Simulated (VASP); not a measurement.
Method: PBE GGA, VASP's PBE PAW potentials (set 64) (plane waves; VASP).

VASP input:

File KPOINTS:
```
Automatic mesh
0
Gamma
1 1 1
0 0 0
```

File POSCAR:
```
CrC31Si31
1
    8.7583314357     0.0000000000     0.0000000000
    0.0000000000     8.7583314357    -0.0000000000
   -0.0000000000    -0.0000000000     8.7583314357
Si C Cr
31 31 1
Direct
  0.5000000000   0.0000000000   0.0000000000
  0.7500000000   0.2500000000   0.0000000000
  0.7500000000   0.0000000000   0.2500000000
  0.0000000000   0.0000000000   0.0000000000
  0.2500000000   0.2500000000   0.0000000000
  0.5000000000   0.5000000000   0.0000000000
  0.7500000000   0.7500000000   0.0000000000
  0.2500000000   0.0000000000   0.2500000000
  0.5027150000   0.2556820000   0.2547780000
  0.7442890000   0.5054050000   0.2544620000
  0.5000000000   0.0000000000   0.5000000000
  0.7446270000   0.2551930000   0.4975770000
  0.7500000000   0.0000000000   0.7500000000
  0.0000000000   0.5000000000   0.0000000000
  0.2500000000   0.7500000000   0.0000000000
  0.0000000000   0.2500000000   0.2500000000
  0.2500000000   0.5000000000   0.2500000000
  0.5000000000   0.7500000000   0.2500000000
  0.0000000000   0.0000000000   0.5000000000
  0.2500000000   0.2500000000   0.5000000000
  0.7500000000   0.7500000000   0.5000000000
  0.2500000000   0.0000000000   0.7500000000
  0.5000000000   0.2500000000   0.7500000000
  0.7500000000   0.5000000000   0.7500000000
  0.0000000000   0.7500000000   0.2500000000
  0.0000000000   0.5000000000   0.5000000000
  0.2500000000   0.7500000000   0.5000000000
  0.0000000000   0.2500000000   0.7500000000
  0.2500000000   0.5000000000   0.7500000000
  0.5000000000   0.7500000000   0.7500000000
  0.0000000000   0.7500000000   0.7500000000
  0.6217900000   0.1234070000   0.1277500000
  0.8736690000   0.3729420000   0.1234680000
  0.8721020000   0.1269700000   0.3757080000
  0.1250000000   0.1250000000   0.1250000000
  0.3766310000   0.3763150000   0.1218770000
  0.6253980000   0.6279560000   0.1249960000
  0.8750000000   0.8750000000   0.1250000000
  0.3756520000   0.1300620000   0.3739590000
  0.8772880000   0.6203840000   0.3758420000
  0.6254990000   0.1293530000   0.6205750000
  0.8743340000   0.3722360000   0.6261110000
  0.8750000000   0.1250000000   0.8750000000
  0.1250000000   0.6250000000   0.1250000000
  0.3750000000   0.8750000000   0.1250000000
  0.1250000000   0.3750000000   0.3750000000
  0.3761920000   0.6255270000   0.3716720000
  0.6250000000   0.8750000000   0.3750000000
  0.1250000000   0.1250000000   0.6250000000
  0.3705330000   0.3744100000   0.6246440000
  0.6267330000   0.6210290000   0.6253240000
  0.8750000000   0.8750000000   0.6250000000
  0.3750000000   0.1250000000   0.8750000000
  0.6250000000   0.3750000000   0.8750000000
  0.8750000000   0.6250000000   0.8750000000
  0.1250000000   0.8750000000   0.3750000000
  0.1250000000   0.6250000000   0.6250000000
  0.3750000000   0.8750000000   0.6250000000
  0.1250000000   0.3750000000   0.8750000000
  0.3750000000   0.6250000000   0.8750000000
  0.6250000000   0.8750000000   0.8750000000
  0.1250000000   0.8750000000   0.8750000000
  0.4949330000   0.5036310000   0.4975840000
```

**INCAR**
```
ALGO  =  Fast
EDIFF  =  1E-5
EDIFFG  =  -0.03
ENCUT  =  400
GGA  =  PE
IBRION  =  2
ISIF  =  2
ISMEAR  =  0
ISPIN  =  2
ISYM  =  0
LASPH  =  .True.
LCHARG  =  .False.
LMAXMIX  =  4
LORBIT  =  10
LREAL  =  Auto
LWAVE  =  .True.
MAGMOM  =  63*0.0317
NELM  =  100
NELMIN  =  4
NSW  =  70
NUPDOWN  =  2
PREC  =  Normal
SIGMA  =  0.05
SYSTEM  =  CrC31Si31
```

POTCAR, in this order: Si C Cr_pv (PBE.64 set). Program: vasp_gam.

The supercell is sampled at Γ alone, which is coarse: total energies, pressure and levels can be off, energies of defects by several tenths of an eV.

The cell moment is held at 2 μB by NUPDOWN. What does the run give for the energy per atom (σ→0) after relaxation?

```json
{
 "energy per atom (σ→0)": "-718.4 kJ/mol of atoms"
}
```

**OSZICAR**
```
...
  37 F= -.46904591E+03 E0= -.46904585E+03  d E =-.852728E-03  mag=     2.0000
       N       E                     dE             d eps       ncg     rms          rms(c)
DAV:   1    -0.469044512205E+03    0.13975E-02   -0.13301E-01   872   0.145E+00    0.149E-01
RMM:   2    -0.469045995178E+03   -0.14830E-02   -0.14609E-02   661   0.222E-01    0.766E-02
RMM:   3    -0.469046332084E+03   -0.33691E-03   -0.26975E-03   666   0.719E-02    0.695E-02
RMM:   4    -0.469046328460E+03    0.36242E-05   -0.15607E-04   530   0.263E-02    0.459E-02
RMM:   5    -0.469046325469E+03    0.29907E-05   -0.40091E-05   449   0.128E-02
  38 F= -.46904633E+03 E0= -.46904628E+03  d E =-.418778E-03  mag=     2.0000
```

The cell is a supercell with a defect, built from SiC (zinc blende): Cr_Si-vac_C.
